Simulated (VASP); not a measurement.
Output of a VASP run:

**OSZICAR**
```
       N       E                     dE             d eps       ncg     rms          rms(c)
DAV:   1     0.165932336053E+03    0.16593E+03   -0.11661E+04   768   0.131E+03
DAV:   2    -0.129897291391E+02   -0.17892E+03   -0.17748E+03  1032   0.310E+02
DAV:   3    -0.213845526745E+02   -0.83948E+01   -0.82515E+01  1264   0.616E+01
DAV:   4    -0.215942143313E+02   -0.20966E+00   -0.20964E+00  1048   0.802E+00
DAV:   5    -0.215968342839E+02   -0.26200E-02   -0.26198E-02  1176   0.790E-01    0.173E+01
DAV:   6    -0.205966759478E+02    0.10002E+01   -0.48947E+00   912   0.123E+01    0.759E+00
DAV:   7    -0.205029354019E+02    0.93741E-01   -0.72829E-01   896   0.458E+00    0.320E+00
DAV:   8    -0.204944150660E+02    0.85203E-02   -0.14820E-01  1048   0.227E+00    0.676E-01
DAV:   9    -0.204932074006E+02    0.12077E-02   -0.23099E-02   920   0.114E+00    0.208E-01
DAV:  10    -0.204929439873E+02    0.26341E-03   -0.44908E-03  1104   0.375E-01    0.789E-02
DAV:  11    -0.204929111511E+02    0.32836E-04   -0.75621E-04   904   0.163E-01    0.320E-02
DAV:  12    -0.204929013418E+02    0.98093E-05   -0.76847E-05  1016   0.549E-02    0.771E-03
DAV:  13    -0.204929016323E+02   -0.29052E-06   -0.50777E-06   944   0.159E-02    0.371E-03
DAV:  14    -0.204929014576E+02    0.17476E-06   -0.14728E-06  1064   0.620E-03    0.202E-03
DAV:  15    -0.204929014574E+02    0.11232E-09   -0.18288E-07   600   0.235E-03
   1 F= -.16649203E+02 E0= -.16648079E+02  d E =-.166492E+02
```

File OUTCAR:
```
------------------------ aborting loop because EDIFF is reached ----------------------------------------
  FORCE on cell =-STRESS in cart. coord.  units (eV):
  Direction    XX          YY          ZZ          XY          YZ          ZX
  --------------------------------------------------------------------------------------
  Total        3.8506607      3.8506619      3.8375974      0.0000000     -0.0000000      0.0000000
  in kB      100.1811270    100.1811581     99.8412642      0.0000000     -0.0000000      0.0000000
  external PRESSURE =       0.0678497 kB  Pullay stress =     100.0000000 kB
  volume of cell :       61.58
      direct lattice vectors                 reciprocal lattice vectors
     1.774344520 -3.073255335  0.000000000     0.281794203 -0.162693934  0.000000000
     1.774344520  3.073255335  0.000000000     0.281794203  0.162693934  0.000000000
     0.000000000  0.000000000  5.646682099     0.000000000  0.000000000  0.177095148
  FREE ENERGIE OF THE ION-ELECTRON SYSTEM (eV)
  ---------------------------------------------------
  free  energy   TOTEN  =       -20.4929014574 eV

  energy  without entropy=      -20.4906539953  energy(sigma->0) =      -20.49177773
  enthalpy is  TOTEN    =       -16.6492026847 eV   P V=        3.8436987727

 reached required accuracy - stopping structural energy minimisation
```
(Selected blocks of OUTCAR.)

**POSCAR**
```
ZrSe2
1
    1.7743445195    -3.0732553347     0.0000000000
    1.7743445195     3.0732553347    -0.0000000000
    0.0000000000     0.0000000000     5.6466820990
Zr Se
1 2
Direct
  0.0000000000   0.0000000000   1.0000000000
  0.3333330000   0.6666670000   0.2895367969
  0.6666670000   0.3333330000   0.7104632031
```

**Question.** Write an INCAR and KPOINTS that could have produced this output.

**Answer.** One answer among several that fit: the input of the run itself, PBEsol GGA, plane waves, VASP's PBE PAW potentials (set 64).

File KPOINTS:
```
Automatic mesh
0
Gamma
6 6 4
0 0 0
```

**INCAR**
```
! general
SYSTEM  = ZrSe2
PREC    = Accurate
ENCUT   = 480
LREAL   = .False.
LASPH   = .True.

! electronic loop
EDIFF   = 1E-7
NELM    = 100
ALGO    = Normal
LMAXMIX = 4

! smearing
ISMEAR  = 0
SIGMA   = 0.05

! functional
GGA     = PS

! ions
IBRION  = 2
NSW     = 40
ISIF    = 3
EDIFFG  = -0.01
PSTRESS = 100

! output
LWAVE   = .False.
LCHARG  = .False.
```

POTCAR, in this order: Zr_sv Se (PBE.64 set). Program: vasp_std.

Without a dispersion term in the relaxation, distances and binding between the weakly bound layers, chains or molecules are unreliable, and so is what depends on them.

The compound is ZrSe2 in the 1T layered structure. It was relaxed first under an external pressure of 10 GPa. The k-mesh is coarse (spacing up to 0.34 per Å, 2π included), so the numbers may not be converged in it.
